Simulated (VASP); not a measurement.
# A VASP 6.6.1 single-point calculation on BeTe

INCAR

```
IBRION = -1
LASPH = .TRUE.
NELM = 54
NSW = 0
LWAVE = .FALSE.
ISIF = 2
ENCUT = 520
EDIFF = 1E-7
LREAL = .FALSE.
LCHARG = .FALSE.
GGA = PE
SIGMA = 0.02
NBANDS = 11
PREC = Accurate
ISMEAR = -1
```

KPOINTS

```
KPOINTS created by Atomic Simulation Environment
0
Gamma
4 4 4
0 0 0
```

POSCAR

```
Be Te
 1.0000000000000000
     0.0000000000000000    5.5056799999999999    5.2200499999999996
     5.5056799999999999    0.0000000000000000    5.2200499999999996
     5.5056799999999999    5.5056799999999999    0.0000000000000000
 Be  Te
   1   1
Cartesian
  0.0000000000000000  0.0000000000000000  0.0000000000000000
  2.7528400000000000  2.7528400000000000  2.6100249999999998
```

The recommended PBE PAW datasets give the neutral cell 8 valence electrons.

Command

```
mpirun -np 1 vasp_std
```

OSZICAR

```
N       E                     dE             d eps       ncg     rms          rms(c)
DAV:   1     0.257449644282E+02    0.25745E+02   -0.19287E+03   286   0.433E+02
DAV:   2     0.221397003413E+01   -0.23531E+02   -0.22964E+02   397   0.580E+01
DAV:   3    -0.113761786225E+01   -0.33516E+01   -0.33086E+01   357   0.232E+01
DAV:   4    -0.124103472299E+01   -0.10342E+00   -0.10340E+00   336   0.552E+00
DAV:   5    -0.124410919324E+01   -0.30745E-02   -0.30744E-02   366   0.111E+00    0.387E+00
DAV:   6    -0.100342269504E+01    0.24069E+00   -0.25877E+01   298   0.462E+00    0.205E+00
DAV:   7    -0.674315899274E+00    0.32911E+00   -0.81467E-01   292   0.193E+00    0.106E+00
DAV:   8    -0.591913419427E+00    0.82402E-01   -0.55928E-01   310   0.138E+00    0.242E-01
DAV:   9    -0.596212175590E+00   -0.42988E-02   -0.39599E-02   397   0.445E-01    0.367E-01
DAV:  10    -0.595871344687E+00    0.34083E-03   -0.71971E-04   337   0.928E-02    0.363E-01
DAV:  11    -0.593820611880E+00    0.20507E-02   -0.70576E-03   304   0.115E-01    0.127E-01
DAV:  12    -0.594223027080E+00   -0.40242E-03   -0.24945E-03   286   0.122E-01    0.260E-01
DAV:  13    -0.594451824469E+00   -0.22880E-03   -0.26190E-03   316   0.792E-02    0.139E-01
DAV:  14    -0.594464141155E+00   -0.12317E-04   -0.79073E-05   331   0.278E-02    0.129E-01
DAV:  15    -0.594462905646E+00    0.12355E-05   -0.48553E-04   289   0.404E-02    0.423E-02
DAV:  16    -0.594472493164E+00   -0.95875E-05   -0.15874E-04   408   0.290E-02    0.347E-02
DAV:  17    -0.594467791380E+00    0.47018E-05   -0.13014E-05   286   0.127E-02    0.553E-03
DAV:  18    -0.594465598853E+00    0.21925E-05   -0.22388E-05   298   0.613E-03    0.960E-04
DAV:  19    -0.594465630668E+00   -0.31814E-07   -0.56267E-07   355   0.249E-03
   1 F= -.59446563E+00 E0= -.58758041E+00  d E =-.137704E-01
```

Standard output (part)

```
POSCAR found type information on POSCAR BeTe
 POSCAR found :  2 types and       2 ions
 LDA part: xc-table for (Slater+PW92), standard interpolation
 POSCAR, INCAR and KPOINTS ok, starting setup
 WAVECAR not read
 entering main loop
```

It converged. Results: gap between bands v and c on the k mesh 0.01 eV; least direct gap on the k mesh 0.01 eV; pressure -0.7 GPa. Band v is the last that the valence electrons fill when counted band by band, and c is the next.

**Question.** Why shouldn't this run be trusted?

**Answer.** Cell typed in bohr. On sound settings PBE gives a gap of 1.71 eV on its mesh and a pressure of -1.6 GPa for the intended cell.

The VASP run behind this (2 atoms in its input) took 75 s (wall time) on one MPI rank of Intel Xeon Platinum 8488C. The host was shared with other jobs, which can slow a run.
